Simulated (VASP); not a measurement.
Computed with LDA (Ceperley-Alder, Perdew-Zunger), VASP's LDA PAW potentials (set 64) (plane waves; VASP).

VASP input:

POSCAR:
```
GaSe
1
    3.7734400000     0.0000000000     0.0000000000
   -1.8867200000     3.2678950000     0.0000000000
    0.0000000000     0.0000000000    16.5207900000
Ga Se
4 4
Direct
  0.0000000000   0.0000000000   0.0739200000
  0.0000000000   0.0000000000   0.9260800000
  0.6666670000   0.3333330000   0.4261300000
  0.6666670000   0.3333330000   0.5738700000
  0.6666670000   0.3333330000   0.8561700000
  0.6666670000   0.3333330000   0.1438300000
  0.3333330000   0.6666670000   0.6438100000
  0.3333330000   0.6666670000   0.3561900000
```

### INCAR
```
# general
SYSTEM =GaSe
PREC   =Accurate
ENCUT  =300
LREAL  =F   # projection in real space or not
LASPH  =T   # aspherical one-centre terms

# electronic loop
EDIFF  =1E-6   # SCF stop (eV)
NELM   =100
ALGO   =Normal   # blocked Davidson
LMAXMIX=4

# smearing
ISMEAR =-1   # Fermi-Dirac
SIGMA  =0.02   # width (eV)

# ions
ISIF   =2   # forces and stress, cell fixed

# output
LWAVE  =F
LCHARG =F
```

**KPOINTS**
```
Automatic mesh
0
Gamma
5 5 1
0 0 0
```

POTCAR, in this order: Ga_d Se (LDA.64 set). Program: vasp_std.

At this cut-off the stress carries a Pulay error, which pulls relaxed volumes low.

Task: Estimate the energy per atom (σ→0), pressure, largest force.

Result: 
The energy per atom (σ→0) is -4.405 eV/atom and the pressure is -2.03 GPa. The largest force is 0.101 eV/Å.

### OSZICAR
```
...
DAV:   7    -0.352420757544E+02    0.13486E+00   -0.67587E-01   548   0.390E+00    0.620E-01
DAV:   8    -0.352413060450E+02    0.76971E-03   -0.90895E-02   500   0.290E+00    0.383E-01
DAV:   9    -0.352408583769E+02    0.44767E-03   -0.99798E-03   604   0.838E-01    0.138E-01
DAV:  10    -0.352407948393E+02    0.63538E-04   -0.14249E-03   596   0.232E-01    0.774E-02
DAV:  11    -0.352408236817E+02   -0.28842E-04   -0.28572E-04   554   0.714E-02    0.242E-02
DAV:  12    -0.352408190757E+02    0.46060E-05   -0.66678E-05   532   0.633E-02    0.211E-02
DAV:  13    -0.352408195610E+02   -0.48531E-06   -0.78754E-06   551   0.213E-02
   1 F= -.35240820E+02 E0= -.35240820E+02  d E =-.106890E-09
```

The structure comes from a computed database's GaSe entry (P-6m2); how it stands against other phases isn't given here. The cell was not relaxed at this level. The run is one of a series of settings (GGA removed, POTCAR Ga_d Se (LDA.64 set) against the base run), some of them coarse on purpose.
